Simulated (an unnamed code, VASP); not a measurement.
**CdH2: VASP beside the unnamed code**

Aim: how closely do two programs agree when they are given the same cell, functional and k mesh? The cell is generated by rule, not measured, and may not be a known phase. The cell is taken from a series of VASP runs on this material, whose earlier steps may have relaxed, scaled or displaced it; both programs get it as it stands. Other levels of theory on this material are compared in a session of their own.

Calculated with the unnamed code; plane waves, with VASP 6.6.1 beside it; band structure at PBE, spin-orbit coupling.

The structure was built from a prototype and need not be the compound's stable phase.

**1. The structure**

Symmetry: P-3m1, No. 164, trigonal system. Conventional cell: a = 3.323 Å, b = 3.323 Å, c = 5.614 Å, α = 90.00°, β = 90.00°, γ = 120.00°. Cd has 6 H at 2.14 Å nearest. Nearest to H lie 3 Cd at 2.14 Å. Farther neighbours are not listed.

Structure file:

```cif
data_structure
_symmetry_space_group_name_H-M 'P-3m1'
_symmetry_Int_Tables_number 164
_cell_length_a 3.3234
_cell_length_b 3.3234
_cell_length_c 5.6136
_cell_angle_alpha 90.000
_cell_angle_beta 90.000
_cell_angle_gamma 120.000
_cell_volume 53.69
loop_
_atom_site_label
_atom_site_type_symbol
_atom_site_symmetry_multiplicity
_atom_site_Wyckoff_symbol
_atom_site_fract_x
_atom_site_fract_y
_atom_site_fract_z
_atom_site_occupancy
Cd1 Cd 1 a 0.00000 0.00000 0.00000 1
H1 H 2 d 0.33333 0.66667 0.16894 1
```

**2. VASP: band structure, PBE, spin-orbit coupling**

Levels along a path test the potential and the projectors away from the mesh points.

Lines of VASP's logs that name or quote its potential files are left out.

File INCAR:

```
SYSTEM = CdH2
PREC = Accurate
ENCUT = 400
EDIFF = 1E-06
NELM = 100
ISMEAR = 0
SIGMA = 0.02
LREAL = .FALSE.
ALGO = Normal
GGA = PE
LNONCOLLINEAR = .TRUE.
MAGMOM = 0 0 0 0 0 0 0 0 0
NBANDS = 26
GGA_COMPAT = .FALSE.
LASPH = .TRUE.
LSORBIT = .TRUE.
LORBIT = 11
LWAVE = .FALSE.
LCHARG = .FALSE.
KPAR = 4
ISIF = 2
```

File POSCAR:

```
CdH2
1.0
    3.3234005750      0.0000000000      0.0000000000
   -1.6617002870      2.8781493250      0.0000000000
    0.0000000000      0.0000000000      5.6135500000
Cd H
1 2
Direct
    0.0000000000      0.0000000000      0.0000000000
    0.3333333330      0.6666666670      0.1689367842
    0.6666666670      0.3333333330      0.8310632158
```

File KPOINTS:

```
Automatic mesh
0
Gamma
10 10 6
0 0 0
```

File KPOINTS_OPT:

```
Line mode
16
Line-mode
Reciprocal
  0.00000000   0.00000000   0.00000000 GAMMA
  0.50000000   0.00000000   0.00000000 M

  0.50000000   0.00000000   0.00000000 M
  0.33333333   0.33333333   0.00000000 K

  0.33333333   0.33333333   0.00000000 K
  0.00000000   0.00000000   0.00000000 GAMMA

  0.00000000   0.00000000   0.00000000 GAMMA
  0.00000000   0.00000000   0.50000000 A

  0.00000000   0.00000000   0.50000000 A
  0.50000000   0.00000000   0.50000000 L

  0.50000000   0.00000000   0.50000000 L
  0.33333333   0.33333333   0.50000000 H

  0.33333333   0.33333333   0.50000000 H
  0.00000000   0.00000000   0.50000000 A

  0.50000000   0.00000000   0.50000000 L
  0.50000000   0.00000000   0.00000000 M

  0.33333333   0.33333333   0.00000000 K
  0.33333333   0.33333333   0.50000000 H
```

The projector-augmented-wave data sets are Cd and H (PBE family, release 64).

Command:

```console
$ mpirun -np 4 vasp_ncl
```

Numbers of over 12 decimals in the logs are rounded to 6 here.

What it wrote:

```text
[banner, memory and clock lines left out]
running    4 mpi-ranks, on    1 nodes
 distrk:  each k-point on    1 cores,    4 groups
 distr:  one band on    1 cores,    1 groups

 POSCAR found type information on POSCAR CdH
 POSCAR found :  2 types and       3 ions
 LDA part: xc-table for (Slater+PW92), standard interpolation
 POSCAR, INCAR and KPOINTS ok, starting setup
 FFT: planning ... GRIDC
 FFT: planning ... GRID_SOFT
 FFT: planning ... GRID
 WAVECAR not read
 entering main loop
       N       E                     dE             d eps       ncg     rms          rms(c)
DAV:   1     0.709059382710E+02    0.70906E+02   -0.57682E+03  3872   0.768E+02
DAV:   2    -0.451381831965E+01   -0.75420E+02   -0.72630E+02  4336   0.234E+02
DAV:   3    -0.688528843037E+01   -0.23715E+01   -0.23634E+01  4424   0.452E+01
DAV:   4    -0.689373869857E+01   -0.84503E-02   -0.84492E-02  4162   0.265E+00
DAV:   5    -0.689380953177E+01   -0.70833E-04   -0.70833E-04  4116   0.207E-01    0.697E+00
DAV:   6    -0.634862531177E+01    0.54518E+00   -0.57336E-01  4228   0.110E+01    0.529E+00
DAV:   7    -0.625005165600E+01    0.98574E-01   -0.41786E-01  3882   0.452E+00    0.173E+00
DAV:   8    -0.625344074968E+01   -0.33891E-02   -0.50946E-02  3896   0.282E+00    0.339E-01
DAV:   9    -0.625368470739E+01   -0.24396E-03   -0.11083E-03  4066   0.485E-01    0.188E-01
DAV:  10    -0.625416189796E+01   -0.47719E-03   -0.58292E-04  3888   0.249E-01    0.919E-02
DAV:  11    -0.625424426065E+01   -0.82363E-04   -0.23952E-04  3972   0.212E-01    0.240E-02
DAV:  12    -0.625424572693E+01   -0.14663E-05   -0.86840E-06  3954   0.235E-02    0.126E-02
DAV:  13    -0.625424639737E+01   -0.67045E-06   -0.25150E-06  3412   0.144E-02
   1 F= -.62542464E+01 E0= -.62542464E+01  d E =-.103905E-19  mag=    -0.0000    -0.0000    -0.0000
 Start KPOINTS_OPT (optional k-point list driver)
k-point batch [1-72\144]
       N       E                     dE             ncg
DAV:   1    -0.274863092067E+04   -0.18421E+05     3912
DAV:   2    -0.826001850749E+04   -0.55114E+04     4462
DAV:   3    -0.842394074286E+04   -0.16392E+03     4452
DAV:   4    -0.842454698109E+04   -0.60624E+00     4136
DAV:   5    -0.842455389059E+04   -0.69095E-02     4192
DAV:   6    -0.842455403789E+04   -0.14730E-03     4212
DAV:   7    -0.842455404163E+04   -0.37362E-05     3436
DAV:   8    -0.842455404179E+04   -0.16251E-06     2482
k-point batch [73-144\144]
       N       E                     dE             ncg
DAV:   1    -0.260824152495E+04   -0.33186E+05     3864
DAV:   2    -0.794173400862E+04   -0.53335E+04     4228
DAV:   3    -0.811215452469E+04   -0.17042E+03     4510
DAV:   4    -0.811279185078E+04   -0.63733E+00     4208
DAV:   5    -0.811279869642E+04   -0.68456E-02     4334
DAV:   6    -0.811279883487E+04   -0.13845E-03     4372
DAV:   7    -0.811279883814E+04   -0.32691E-05     3494
DAV:   8    -0.811279883830E+04   -0.15712E-06     2660
```

OUTCAR, selected parts (step 2):

```text
ion  position               nearest neighbor table
   1  0.000  0.000  0.000-   2 2.14   3 2.14   2 2.14   3 2.14   3 2.14   2 2.14
   2  0.333  0.667  0.169-   1 2.14   1 2.14   1 2.14
   3  0.667  0.333  0.831-   1 2.14   1 2.14   1 2.14

  LATTYP: Found a hexagonal cell.
 ALAT       =     3.3234005750
 C/A-ratio  =     1.6890982213

 Subroutine GETGRP returns: Found 12 space group operations
 (whereof 12 operations were pure point group operations)

The static configuration has the point symmetry D_3d.

 Found     72 irreducible k-points:

   k-points           NKPTS =     72   k-points in BZ     NKDIM =     72   number of bands    NBANDS=     26

   dimension x,y,z NGX =    24 NGY =   24 NGZ =   40
   dimension x,y,z NGXF=    48 NGYF=   48 NGZF=   80

   ENCUT  =  400.0 eV  29.40 Ry    5.42 a.u.   5.42  5.42  9.15*2*pi/ulx,y,z

   NELECT =      14.0000    total number of electrons

 k-points in reciprocal lattice and weights: Automatic mesh
   0.00000000  0.00000000  0.00000000       0.002
   0.10000000  0.00000000  0.00000000       0.010
   0.20000000  0.00000000  0.00000000       0.010
   0.30000000  0.00000000  0.00000000       0.010
   0.40000000  0.00000000  0.00000000       0.010
   0.50000000 -0.00000000  0.00000000       0.005
   0.10000000  0.10000000  0.00000000       0.010
   0.20000000  0.10000000  0.00000000       0.020
   0.30000000  0.10000000  0.00000000       0.020
[...]
0.40000000  0.20000000  0.50000000       0.010
   0.30000000  0.30000000  0.50000000       0.010

 average (electrostatic) potential at core
       1 -42.8791       2 -37.0624       3 -37.0624

 E-fermi :  -2.1479

 k-point     1 :       0.0000    0.0000    0.0000
  band No.  band energies     occupation
    ...
     10      -9.0870      1.00000
     11      -8.4078      1.00000
     12      -8.4078      1.00000
     13      -4.0964      1.00000
     14      -4.0964      1.00000
     15       2.6930      0.00000
     16       2.6930      0.00000
     17       6.6212      0.00000
     18       6.6212      0.00000
     19       7.7811      0.00000
    ...

 k-point     2 :       0.1000    0.0000    0.0000
  band No.  band energies     occupation
    ...
     10      -9.1192      1.00000
     11      -8.3163      1.00000
     12      -8.3163      1.00000
     13      -3.8645      1.00000
     14      -3.8645      1.00000
     15       2.8547      0.00000
     16       2.8547      0.00000
     17       6.1995      0.00000
     18       6.1995      0.00000
     19       6.8977      0.00000
    ...

 k-point     3 :       0.2000    0.0000    0.0000
  band No.  band energies     occupation
    ...
     10      -9.1541      1.00000
     11      -7.9704      1.00000
     12      -7.9704      1.00000
     13      -3.2609      1.00000
     14      -3.2609      1.00000
     15       3.3400      0.00000
     16       3.3400      0.00000
     17       4.2575      0.00000
     18       4.2575      0.00000
     19       5.8832      0.00000
    ...

  Total       -1.5653284     -1.5653284     -0.2400675     -0.0000000      0.0000000      0.0000000
  in kB      -46.7070505    -46.7070505     -7.1632549     -0.0000000      0.0000000      0.0000000
  external PRESSURE =     -33.5257853 kB  Pullay stress =       0.0000000 kB

  energy-cutoff  :      400.00
  volume of cell :       53.69
      direct lattice vectors                 reciprocal lattice vectors
     3.323400575  0.000000000  0.000000000     0.300896620  0.173722745  0.000000000
    -1.661700287  2.878149325  0.000000000     0.000000000  0.347445489  0.000000000
     0.000000000  0.000000000  5.613550000     0.000000000  0.000000000  0.178140392

 POSITION                                       TOTAL-FORCE (eV/Angst)
 -----------------------------------------------------------------------------------
      0.00000      0.00000      0.00000        -0.000000      0.000000      0.000000
     -0.00000      1.91877      0.94834         0.000000     -0.000000     -0.002707
      1.66170      0.95938      4.66521        -0.000000      0.000000      0.002707
 -----------------------------------------------------------------------------------
    total drift:                                0.000000      0.000000     -0.000000

  FREE ENERGIE OF THE ION-ELECTRON SYSTEM (eV)
  ---------------------------------------------------
  free  energy   TOTEN  =        -6.2542463974 eV

  energy  without entropy=       -6.2542463974  energy(sigma->0) =       -6.25424640

 Spin-Orbit-Coupling matrix elements
 Ion:    1  E_soc:     -0.0544340
 Ion:    2  E_soc:     -0.0000000
 Ion:    3  E_soc:     -0.0000000

 total charge
# of ion       s       p       d       tot
------------------------------------------
    1        0.395   0.272   9.551  10.218
    2        0.491   0.005   0.000   0.496
    3        0.491   0.005   0.000   0.496
--------------------------------------------------
tot          1.376   0.282   9.551  11.210

 magnetization (x)
# of ion       s       p       d       tot
------------------------------------------
    1        0.000   0.000   0.000   0.000
    2        0.000   0.000   0.000   0.000
    3        0.000   0.000   0.000   0.000
--------------------------------------------------
tot          0.000   0.000   0.000   0.000

 magnetization (y)
# of ion       s       p       d       tot
------------------------------------------
    1       -0.000  -0.000   0.000  -0.000
    2        0.000   0.000   0.000   0.000
    3        0.000   0.000   0.000   0.000
--------------------------------------------------
tot          0.000  -0.000   0.000   0.000

 magnetization (z)
# of ion       s       p       d       tot
------------------------------------------
    1        0.000   0.000   0.000   0.000
    2        0.000   0.000   0.000   0.000
    3        0.000   0.000   0.000   0.000
--------------------------------------------------
tot          0.000   0.000   0.000   0.000

[... 3 further parts left out ...]
```

The run ends at a pressure of -3.35 GPa, with forces up to 0.0027 eV/Å.

(Continued in part 2 of 2.)

[Lines on the potential files, build, host, timing and source positions are cut from VASP's logs without a mark.]

[Logs are printed without paths, hosts, clocks, repeated set-up lines and the standing remarks that a program may print on its own settings, such as how far it seeks lower states.]

[Hosts, paths, dates, database ids (printed as entryN), source tags and the programs' standing remarks are cut or masked in the printed files.]
